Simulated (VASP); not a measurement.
# Barium: structure and properties in VASP, part 2 of 3

Wanted: the relaxed cell of Barium and its properties. Left out of this account: 1 further run (phonons: it ended without a result to show). The start is a cell from a database of measured crystal structures.

VASP 6.6.1; rev-vdW-DF2; plane waves and PAW (Ba_sv).

Still holding for the runs below: The k-mesh is coarse for a metal.

So far. Step 2 (Full relaxation (rev-vdW-DF2)): It ends with forces that vanish by symmetry and a pressure of -0.03 GPa. The volume lies -5.0 % from that of the database's start, which holds the thermal and zero-point expansion of its experiment. Step 3 (Second relaxation): It ends with forces that vanish by symmetry and a pressure of -0.02 GPa. The volume moved by under 0.01 %: the run met its threshold at the first step. The relaxed cell has a = 4.939 Å (conventional setting).

**4. Single point with fields (rev-vdW-DF2)**

The relaxed cell gets a fresh self-consistent run, on a basis set for its own volume, to fix the density and to check the remaining stress.

Input file INCAR:

```
SYSTEM = Ba
PREC = Accurate
ENCUT = 400
EDIFF = 1E-06
NELM = 100
ISMEAR = 1
SIGMA = 0.2
LREAL = .FALSE.
ALGO = Normal
GGA = MK
AGGAC = 0
LUSE_VDW = .TRUE.
PARAM1 = 0.1234
PARAM2 = 0.711357
ZAB_VDW = -1.8867
LASPH = .TRUE.
NBANDS = 11
LORBIT = 11
LWAVE = .FALSE.
LCHARG = .TRUE.
ISIF = 2
LELF = .TRUE.
LVHAR = .TRUE.
```

Input file POSCAR:

```
Ba
1.0
   -2.4696909695      2.4696909695      2.4696909695
    2.4696909695     -2.4696909695      2.4696909695
    2.4696909695      2.4696909695     -2.4696909695
Ba
1
Direct
    0.0000000000      0.0000000000      0.0000000000
```

Input file KPOINTS:

```
Automatic mesh
0
Gamma
6 6 6
0 0 0
```

PAW data sets: Ba_sv (PBE family, release 64).

On the command line:

```sh
mpirun -np 2 vasp_std
```

The log of the run:

```text
[banner, memory and clock lines left out]
running    2 mpi-ranks, on    1 nodes
 distrk:  each k-point on    2 cores,    1 groups
 distr:  one band on    1 cores,    2 groups

 POSCAR found type information on POSCAR Ba
 POSCAR found :  1 types and       1 ions
 [... a notice as in an earlier step ...]

 [... a notice as in an earlier step ...]

 LDA part: xc-table for (Slater+PW92), standard interpolation
|                                                                             |
|           W    W    AA    RRRRR   N    N  II  N    N   GGGG   !!!           |
|           W    W   A  A   R    R  NN   N  II  NN   N  G    G  !!!           |
|           W    W  A    A  R    R  N N  N  II  N N  N  G       !!!           |
|           W WW W  AAAAAA  RRRRR   N  N N  II  N  N N  G  GGG   !            |
|           WW  WW  A    A  R   R   N   NN  II  N   NN  G    G                |
|           W    W  A    A  R    R  N    N  II  N    N   GGGG   !!!           |
|                                                                             |
|     The number of bands has been changed from the values supplied in        |
|     The orbitals not found in the WAVECAR file will be initialized with     |
|     random numbers, which is usually adequate. For correlated               |
|     calculations, however, you should redo the groundstate calculation.     |
|     I found NBANDS = 11. Now, NBANDS = 12.                                  |
|                                                                             |

 POSCAR, INCAR and KPOINTS ok, starting setup
 FFT: planning ... GRIDC
 FFT: planning ... GRID_SOFT
 FFT: planning ... GRID
 WAVECAR not read
 entering main loop
       N       E                     dE             d eps       ncg     rms          rms(c)
DAV:   1     0.466228825234E+02    0.46623E+02   -0.37796E+03   384   0.563E+02
DAV:   2     0.210251385066E+01   -0.44520E+02   -0.43203E+02   464   0.123E+02
DAV:   3     0.754249210892E-01   -0.20271E+01   -0.20171E+01   496   0.242E+01
DAV:   4     0.150336284355E-01   -0.60391E-01   -0.60346E-01   444   0.432E+00
DAV:   5     0.131599321643E-01   -0.18737E-02   -0.18736E-02   524   0.600E-01    0.175E+00
DAV:   6     0.124538673980E-01   -0.70606E-03   -0.31557E-03   448   0.488E-01    0.105E+00
DAV:   7     0.981911318411E-02   -0.26348E-02   -0.88709E-03   436   0.857E-01    0.569E-02
DAV:   8     0.943212312654E-02   -0.38699E-03   -0.57113E-04   468   0.165E-01    0.376E-02
DAV:   9     0.943316035978E-02    0.10372E-05   -0.13690E-05   504   0.255E-02    0.564E-03
DAV:  10     0.943228002359E-02   -0.88034E-06   -0.45232E-06   464   0.140E-02
   1 F= 0.94322800E-02 E0= 0.11719739E-01  d E =-.686238E-02
```

Run time: 13 s. Hardware: 2 MPI ranks of Intel Xeon Platinum 8375C at 2.90GHz (Ice Lake), shared host; peak memory 0.47 GiB; 24 s of CPU time.

From OUTCAR (step 4):

```text
The static configuration has the point symmetry O_h .

 Found     16 irreducible k-points:

   k-points           NKPTS =     16   k-points in BZ     NKDIM =     16   number of bands    NBANDS=     12

   NELECT =      10.0000    total number of electrons

 E-fermi :   1.7523

 k-point     1 :       0.0000    0.0000    0.0000
  band No.  band energies     occupation
      1     -27.0999      2.00000
      2     -12.0004      2.00000
      3     -12.0004      2.00000
      4     -12.0004      2.00000
      5      -1.0513      2.00000
      6       3.5938     -0.00000
      7       3.5938     -0.00000
      8       3.5938     -0.00000
      9       5.0381     -0.00000
     10       5.0381     -0.00000
    ...

 k-point     3 :       0.3333    0.0000    0.0000
  band No.  band energies     occupation
      1     -27.0606      2.00000
      2     -12.4077      2.00000
      3     -12.1286      2.00000
      4     -12.0037      2.00000
      5       0.4984      2.00000
      6       2.6355     -0.00000
      7       2.7526     -0.00000
      8       4.9911     -0.00000
      9       5.2677     -0.00000
     10       5.6724     -0.00000
    ...

Total vdW correction in eV:      1.4460679

  Total       -0.0089745     -0.0089745     -0.0089745      0.0000000      0.0000000     -0.0000000
  in kB       -0.2386348     -0.2386348     -0.2386348      0.0000000      0.0000000     -0.0000000
  external PRESSURE =      -0.2386348 kB  Pullay stress =       0.0000000 kB

 POSITION                                       TOTAL-FORCE (eV/Angst)
 -----------------------------------------------------------------------------------
      0.00000      0.00000      0.00000         0.000000      0.000000     -0.000000
 -----------------------------------------------------------------------------------
    total drift:                               -0.000000     -0.000000      0.000000

  FREE ENERGIE OF THE ION-ELECTRON SYSTEM (eV)
  ---------------------------------------------------
  free  energy   TOTEN  =         0.0094322800 eV

  energy  without entropy=        0.0162946557  energy(sigma->0) =        0.01171974

Total vdW correction in eV:      1.4460788

[... 12 parts as in an earlier step ...]

[... 1 further part left out ...]
```

Numbers from this step:

```
SCF cycles : 10
bands      : 12
pressure   : -0.02386 GPa
```

Valence electrons inside each PAW sphere by angular momentum. Sphere charges, by row:

| atom | s (e) | p (e) | d (e) | tot (e) |
| --- | --- | --- | --- | --- |
| Ba1 | 2.072 | 5.535 | 0.291 | 7.898 |

ELF in the ac plane of the conventional cell at fractional y = 0.000, with atoms of Ba within 0.2 Å of it. It is the smooth field of the valence electrons, not physical close to the nuclei.

Ten even steps from '_' (0.12) to '@' (0.86), each cell a mean:
```
##@@@@##..__--==..__==@@@@%%
@@@@@@==____--==::__::##@@@@
@@%%++..__..====::____--##@@
++--..____::==++--..____::==
________::====++==--..______
....::--============--::::..
======++++++======++++======
----====================----
____..::--====++====::..____
::..____..--==++==::______..
##**--____::==++--____..==##
@@@@##--__..====::__..++@@@@
@@@@@@**..__--==..__--%%@@@@
**@@@@##::__--==..__++@@@@##
```
Columns run along a (4.9 Å), rows up along c (4.9 Å), edges of the conventional cell, whose origin can differ from the input's. Atoms in or near the plane, at fractional coordinates: Ba at (0.00, 0.00).

Electrostatic potential energy in the ac plane of the conventional cell at fractional y = 0.000, with atoms of Ba within 0.2 Å of it. With pseudopotentials it is smooth inside the atoms' cores, unlike the true potential.

Values in eV, 14 rows by 14 columns, each cell a mean:
```
-26 -24 -16  -9  -3   1   2   3   2  -1  -6 -13 -21 -26
-22 -18 -12  -7  -1   1   2   3   2   0  -4 -10 -16 -21
-13 -11  -8  -3   0   2   2   3   2   1  -1  -6 -10 -13
 -6  -5  -3   0   1   2   3   3   2   2   0  -1  -4  -6
 -1   0   0   1   2   2   3   3   3   2   2   1   0  -1
  2   2   2   2   2   3   3   3   3   3   2   2   2   2
  2   3   3   3   3   3   3   3   3   3   3   3   3   3
  2   2   2   3   3   3   3   3   3   3   3   2   2   2
  1   1   1   2   2   2   3   3   3   2   2   2   1   1
 -3  -2  -1   1   2   2   3   3   2   2   1   0  -1  -3
 -9  -8  -5  -2   1   2   3   3   2   1   0  -3  -7  -9
-17 -14 -10  -5  -1   1   2   3   2   0  -3  -8 -12 -16
-25 -22 -14  -8  -2   1   2   3   2   0  -5 -11 -18 -24
-26 -25 -17  -9  -3   1   2   2   2  -1  -6 -13 -22 -26
```
Columns run along a (4.9 Å; values clipped at the 3rd and 97th percentile), rows up along c (4.9 Å), edges of the conventional cell, whose origin can differ from the input's. Atoms in or near the plane, at fractional coordinates: Ba at (0.00, 0.00).

Valence density in the ac plane of the conventional cell at fractional y = 0.000, with atoms of Ba within 0.2 Å of it. It is the smooth field of the valence electrons, not physical close to the nuclei.

Values in e/Å³, 14 rows by 14 columns, each cell a mean:
```
0.8 1.3 1.1 0.4 0.1 0.1 0.0 0.0 0.0 0.1 0.2 0.8 1.3 1.0
1.3 1.2 0.7 0.3 0.1 0.0 0.0 0.0 0.0 0.1 0.2 0.5 1.0 1.3
0.8 0.6 0.3 0.1 0.1 0.0 0.0 0.0 0.0 0.0 0.1 0.2 0.5 0.8
0.3 0.2 0.1 0.1 0.0 0.0 0.0 0.0 0.0 0.0 0.1 0.1 0.2 0.2
0.1 0.1 0.1 0.0 0.0 0.0 0.0 0.0 0.0 0.0 0.0 0.0 0.1 0.1
0.0 0.0 0.0 0.0 0.0 0.0 0.0 0.0 0.0 0.0 0.0 0.0 0.0 0.0
0.0 0.0 0.0 0.0 0.0 0.0 0.0 0.0 0.0 0.0 0.0 0.0 0.0 0.0
0.0 0.0 0.0 0.0 0.0 0.0 0.0 0.0 0.0 0.0 0.0 0.0 0.0 0.0
0.1 0.1 0.0 0.0 0.0 0.0 0.0 0.0 0.0 0.0 0.0 0.0 0.0 0.1
0.1 0.1 0.1 0.0 0.0 0.0 0.0 0.0 0.0 0.0 0.0 0.1 0.1 0.1
0.5 0.3 0.2 0.1 0.0 0.0 0.0 0.0 0.0 0.0 0.1 0.1 0.3 0.4
1.1 0.9 0.5 0.2 0.1 0.0 0.0 0.0 0.0 0.1 0.1 0.3 0.7 1.1
1.2 1.3 0.9 0.3 0.1 0.1 0.0 0.0 0.0 0.1 0.2 0.6 1.2 1.3
0.5 1.2 1.1 0.5 0.1 0.1 0.0 0.0 0.0 0.1 0.3 0.8 1.3 0.8
```
Columns run along a (4.9 Å), rows up along c (4.9 Å), edges of the conventional cell, whose origin can differ from the input's. Atoms in or near the plane, at fractional coordinates: Ba at (0.00, 0.00).

In this run the pressure is -0.02 GPa, small enough to go on.

**5. Bands along the symmetry lines (rev-vdW-DF2)**

Levels along the symmetry lines show where the bands peak and cross; KPOINTS_OPT computes them in the converged potential.

INCAR: that of step 4 with these lines changed.

```diff
@@ -16,8 +16,6 @@
 LASPH = .TRUE.
-NBANDS = 11
+NBANDS = 16
 LORBIT = 11
 LWAVE = .FALSE.
-LCHARG = .TRUE.
-ISIF = 2
-LELF = .TRUE.
-LVHAR = .TRUE.
+LCHARG = .FALSE.
+KPAR = 2
```

POSCAR is that of step 4.

KPOINTS is that of step 4.

Input file KPOINTS_OPT:

```
Line mode
16
Line-mode
Reciprocal
  0.00000000   0.00000000   0.00000000 GAMMA
  0.50000000  -0.50000000   0.50000000 H

  0.50000000  -0.50000000   0.50000000 H
  0.00000000   0.00000000   0.50000000 N

  0.00000000   0.00000000   0.50000000 N
  0.00000000   0.00000000   0.00000000 GAMMA

  0.00000000   0.00000000   0.00000000 GAMMA
  0.25000000   0.25000000   0.25000000 P

  0.25000000   0.25000000   0.25000000 P
  0.50000000  -0.50000000   0.50000000 H

  0.25000000   0.25000000   0.25000000 P
  0.00000000   0.00000000   0.50000000 N
```

On the command line:

```sh
mpirun -np 2 vasp_std
```

The log of the run:

```text
[... set-up lines as in an earlier step ...]
 entering main loop
       N       E                     dE             d eps       ncg     rms          rms(c)
DAV:   1     0.443092383476E+02    0.44309E+02   -0.35857E+03   512   0.426E+02
DAV:   2     0.165361876343E+01   -0.42656E+02   -0.40621E+02   704   0.106E+02
DAV:   3     0.438976182298E-01   -0.16097E+01   -0.16015E+01   624   0.184E+01
DAV:   4     0.137161169714E-01   -0.30182E-01   -0.30171E-01   720   0.236E+00
DAV:   5     0.131471280320E-01   -0.56899E-03   -0.56898E-03   576   0.273E-01    0.175E+00
DAV:   6     0.124553170161E-01   -0.69181E-03   -0.29259E-03   672   0.366E-01    0.105E+00
DAV:   7     0.982090696402E-02   -0.26344E-02   -0.83679E-03   608   0.643E-01    0.569E-02
DAV:   8     0.942791003376E-02   -0.39300E-03   -0.58541E-04   672   0.133E-01    0.384E-02
DAV:   9     0.943299849507E-02    0.50885E-05   -0.99964E-06   624   0.194E-02    0.532E-03
DAV:  10     0.943223604713E-02   -0.76245E-06   -0.38465E-06   720   0.101E-02
   1 F= 0.94322360E-02 E0= 0.11719706E-01  d E =-.686241E-02
 Start KPOINTS_OPT (optional k-point list driver)
k-point batch [1-16\96]
       N       E                     dE             ncg
DAV:   1    -0.133968034347E+04   -0.43831E+04      512
DAV:   2    -0.199839606917E+04   -0.65872E+03      712
DAV:   3    -0.202237095984E+04   -0.23975E+02      640
DAV:   4    -0.202287618639E+04   -0.50523E+00      648
DAV:   5    -0.202288284396E+04   -0.66576E-02      640
DAV:   6    -0.202288302352E+04   -0.17956E-03      632
DAV:   7    -0.202288303094E+04   -0.74203E-05      552
DAV:   8    -0.202288303125E+04   -0.30718E-06      416
[...]
k-point batch [81-96\96]
       N       E                     dE             ncg
DAV:   1    -0.130233530714E+04   -0.56208E+04      512
DAV:   2    -0.196520681264E+04   -0.66287E+03      720
DAV:   3    -0.199394243701E+04   -0.28736E+02      624
DAV:   4    -0.199428556649E+04   -0.34313E+00      656
DAV:   5    -0.199429341580E+04   -0.78493E-02      616
DAV:   6    -0.199429358178E+04   -0.16598E-03      672
DAV:   7    -0.199429358481E+04   -0.30317E-05      560
DAV:   8    -0.199429358485E+04   -0.43420E-07      440
```

Wall time 32 s (2 MPI ranks); peak memory 0.61 GiB.

Parts of OUTCAR (step 5):

```text
   k-points           NKPTS =     16   k-points in BZ     NKDIM =     16   number of bands    NBANDS=     16

   NELECT =      10.0000    total number of electrons

 E-fermi :   1.7523

 k-point     2 :       0.1667    0.0000    0.0000
  band No.  band energies     occupation
      1     -27.0869      2.00000
      2     -12.1422      2.00000
      3     -12.0438      2.00000
      4     -12.0014      2.00000
      5      -0.5295      2.00000
      6       3.2101     -0.00000
      7       3.2767     -0.00000
      8       4.1457     -0.00000
      9       4.6910     -0.00000
     10       5.0314     -0.00000
    ...

Total vdW correction in eV:      1.4460657

  Total       -0.0097246     -0.0097246     -0.0097246      0.0000000      0.0000000     -0.0000000
  in kB       -0.2585809     -0.2585809     -0.2585809      0.0000000      0.0000000     -0.0000000
  external PRESSURE =      -0.2585809 kB  Pullay stress =       0.0000000 kB

 POSITION                                       TOTAL-FORCE (eV/Angst)
 -----------------------------------------------------------------------------------
      0.00000      0.00000      0.00000         0.000000     -0.000000      0.000000
 -----------------------------------------------------------------------------------
    total drift:                               -0.000000     -0.000000      0.000000

  FREE ENERGIE OF THE ION-ELECTRON SYSTEM (eV)
  ---------------------------------------------------
  free  energy   TOTEN  =         0.0094322360 eV

  energy  without entropy=        0.0162946461  energy(sigma->0) =        0.01171971

Total vdW correction in eV:      1.4460825

[... 10 parts as in an earlier step ...]

[... 6 further parts left out ...]
```

Numbers from this step:

| Item | Value |
| --- | --- |
| bands | 16 |
| pressure | -0.02586 GPa |

Electronic bands along the path, in eV, zero at the Fermi level; # counts the bands kept:

| point | #1 | #2 | #3 | #4 | #5 |
| --- | --- | --- | --- | --- | --- |
| Γ | -2.80 | 1.84 | 1.84 | 1.84 | 3.29 |
| 0.53 of the way | -0.71 | 0.53 | 1.99 | 1.99 | 3.15 |
| H | -0.65 | -0.65 | 4.58 | 4.58 | 4.58 |
| 0.47 of the way | -0.28 | 0.06 | 2.00 | 2.01 | 4.62 |
| N | -0.95 | 0.65 | 1.39 | 3.28 | 3.88 |
| 0.47 of the way | -1.64 | 1.09 | 1.10 | 3.08 | 3.21 |
| Γ | -2.80 | 1.84 | 1.84 | 1.84 | 3.29 |
| 0.47 of the way | -1.43 | 0.90 | 0.90 | 3.33 | 3.33 |
| P | 0.54 | 0.54 | 0.54 | 3.98 | 3.98 |
| 0.47 of the way | 0.33 | 0.33 | 0.36 | 3.46 | 3.46 |
| H | -0.65 | -0.65 | 4.58 | 4.58 | 4.58 |
| jump to P | 0.54 | 0.54 | 0.54 | 3.98 | 3.98 |
| 0.47 of the way | -0.26 | 0.50 | 0.97 | 3.60 | 3.94 |
| N | -0.95 | 0.65 | 1.39 | 3.28 | 3.88 |

The electronic bands as a text plot (rows in eV, shown from -2.8 to 4.9 only):

```
    4.7 |          *******     *            * *    *
    4.4 |         * **    **                      *       * *
    4.1 |    *   * **       *              *   ***       *****
    3.8 |   * *   **         ****            **   **   **   *****
    3.4 |***   ***    *       *****        **       ***  *    **
    3.1 |*     *  *    *     *  ** ********                     *
    2.8 | *   *  *     *    *     **     *
    2.5 |  * *          *  *      **
    2.2 |  **   *       * *         *   *               *
    1.8 |*******         *          ****
    1.5 |                    *    **    *              *        *
    1.2 |    *            * * ** **      **           *       **
    0.9 |     *            **  **          *                **
    0.6 |      *          *  **             *********      ******
    0.2 |       *        *                    *   * **      *
   -0.1 |               *                    *     *  **     *
   -0.4 |       ****  *****                             *     *
   -0.7 |      *    **     **               *            **    *
   -1.0 |     *              ***           *                    *
   -1.4 |    *                  *
   -1.7 |                        *        *
   -2.0 |   *                     *      *
   -2.3 |  *                       *
   -2.6 |**                         *****
         Γ           H       N        Γ         P        H|P    N
```

There is no gap at this level.

Of the bands kept, 2 cross the Fermi level on this path.

(Continued in part 3 of 3.)

[Lines on the potential files, build, host, timing and source positions are cut from VASP's logs without a mark.]

[Logs are printed without paths, hosts, clocks, repeated set-up lines and the standing remarks that a program may print on its own settings, such as how far it seeks lower states.]

[Hosts, paths, dates, database ids (printed as entryN), source tags and the programs' standing remarks are cut or masked in the printed files.]

[A measured line is paired with the nearest computed mode of its activity, which favours agreement.]

[In band tables of VASP the shares of atoms and orbitals are scaled to a sum of 1 inside the atoms' spheres.]
